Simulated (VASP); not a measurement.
Computed with PBEsol GGA, VASP's PBE PAW potentials (set 64) (plane waves; VASP).

A VASP calculation is set up with these files.

POSCAR:
```
MnSb
10.8758850
  0.1828820740  -0.3167610508   0.0000000000
  0.1828820740   0.3167610508   0.0000000000
  0.0000000000   0.0000000000   0.5000000211
Mn Sb
2 2
Cart
  0.0000000000   0.0000000000   0.2500000106
  0.0000000000   0.0000000000   0.5000000211
  0.1828820740   0.1055872281   0.1250000053
  0.1828820740  -0.1055872281   0.3750000159
```

File KPOINTS:
```
k-points along high-symmetry lines
10
Line-mode
Reciprocal
  0.000000   0.000000   0.000000 ! GAMMA
 -0.000000   0.500000   0.000000 ! M

 -0.000000   0.500000   0.000000 ! M
 -0.333333   0.666667   0.000000 ! K

 -0.333333   0.666667   0.000000 ! K
  0.000000   0.000000   0.000000 ! GAMMA

  0.000000   0.000000   0.000000 ! GAMMA
  0.000000   0.000000   0.500000 ! A

  0.000000   0.000000   0.500000 ! A
 -0.000000   0.500000   0.500000 ! L

 -0.000000   0.500000   0.500000 ! L
 -0.333333   0.666667   0.500000 ! H

 -0.333333   0.666667   0.500000 ! H
  0.000000   0.000000   0.500000 ! A

 -0.000000   0.500000   0.500000 ! L
 -0.000000   0.500000   0.000000 ! M

 -0.333333   0.666667   0.500000 ! H
 -0.333333   0.666667   0.000000 ! K
```

INCAR:
```
LWAVE = F
ISPIN = 2
GGA = PS   # PBEsol
MAGMOM = 2*2.8 2*-0.1
LMAXMIX = 4   # l cut-off of mixed one-centre charges
ALGO = Normal
ICHARG = 11
LASPH = T
SYSTEM = MnSb
SIGMA = 0.05   # width (eV)
NELM = 100
ENCUT = 400   # plane-wave cut-off (eV)
LREAL = F
EDIFF = 1E-7
LORBIT = 11   # lm-projected
ISMEAR = 0   # Gaussian
LCHARG = F
PREC = Accurate
```

POTCAR, in this order: Mn_pv Sb (PBE.64 set). Program: vasp_std. Read from the step before: CHGCAR.

Output of the run:

### OSZICAR
```
       N       E                     dE             d eps       ncg     rms          rms(c)
DAV:   1     0.267864115931E+03    0.26786E+03   -0.17314E+04 10504   0.122E+03
DAV:   2    -0.151853217922E+02   -0.28305E+03   -0.27392E+03  9452   0.360E+02
DAV:   3    -0.277771424532E+02   -0.12592E+02   -0.12215E+02 10667   0.866E+01
DAV:   4    -0.280169296360E+02   -0.23979E+00   -0.23891E+00  9714   0.117E+01
DAV:   5    -0.280228679124E+02   -0.59383E-02   -0.59378E-02 10282   0.203E+00
DAV:   6    -0.280231717058E+02   -0.30379E-03   -0.30379E-03 10579   0.409E-01
DAV:   7    -0.280231826058E+02   -0.10900E-04   -0.10900E-04 10756   0.634E-02
DAV:   8    -0.280231829630E+02   -0.35715E-06   -0.35685E-06 10525   0.984E-03
DAV:   9    -0.280231829649E+02   -0.19909E-08   -0.29357E-08  5891   0.111E-03
   1 F= -.28023183E+02 E0= -.28019515E+02  d E =-.733684E-02  mag=     5.6507
```

OUTCAR:
```



 magnetization (x)

# of ion       s       p       d       tot
------------------------------------------
    1        0.031   0.023   2.695   2.750
    2        0.031   0.023   2.695   2.750
    3        0.005  -0.108   0.004  -0.099
    4        0.005  -0.108   0.004  -0.099
--------------------------------------------------
tot          0.072  -0.169   5.399   5.302
```
(Selected blocks of OUTCAR.)

### OUTCAR
```
 val. band max:        9.3272590050   @ k =   0.0000   0.0000   0.1667

 cond. band min:       9.3328782885   @ k =  -0.1111   0.2222   0.5000



 spin component 1

 k-point     1 :       0.0000    0.0000    0.0000
  band No.  band energies     occupation
      1     -40.1827      1.00000
      2     -40.1827      1.00000
      3     -40.1668      1.00000
      4     -40.1668      1.00000
      5     -39.9411      1.00000
      6     -39.7819      1.00000
      7      -3.2598      1.00000
      8       0.5544      1.00000
      9       2.9926      1.00000
     10       5.0684      1.00000
     11       5.0684      1.00000
     12       5.9676      1.00000
     13       6.3768      1.00000
     14       6.3768      1.00000
     15       6.8115      1.00000
     16       6.8115      1.00000
     17       7.8193      1.00000
     18       7.8194      1.00000
     19       9.5153      0.00000
     20       9.9014      0.00000
     21       9.9015      0.00000
     22      12.1714      0.00000
     23      12.1714      0.00000
     24      12.4181      0.00000
     25      12.5099      0.00000

 k-point     2 :       0.0000    0.0556    0.0000
  band No.  band energies     occupation
      1     -40.1826      1.00000
      2     -40.1826      1.00000
      3     -40.1669      1.00000
      4     -40.1668      1.00000
      5     -39.9413      1.00000
      6     -39.7818      1.00000
      7      -3.2221      1.00000
      8       0.5508      1.00000
      9       3.0360      1.00000
     10       5.0681      1.00000
     11       5.0806      1.00000
     12       5.9580      1.00000
     13       6.3500      1.00000
     14       6.3595      1.00000
     15       6.7831      1.00000
     16       6.8218      1.00000
     17       7.8122      1.00000
     18       7.8193      1.00000
     19       9.5014      0.00000
     20       9.6162      0.00000
     21       9.7841      0.00000
     22      11.7176      0.00000
...
```

The density is held fixed in this step, so its total energy and stress have no physical meaning. The printed moments are also summed over the k-points of the path only, so they aren't those of the full zone. This ferromagnetic MnSb is a metal: the "val. band max" and "cond. band min" are just the levels next to the Fermi level on the path, not the edges of a gap. Unless said otherwise, spin-orbit coupling is left out, though it shifts the bands of the heavy elements here.

The compound is MnSb in the NiAs type structure. It was relaxed first, which changed the volume by -13 %.
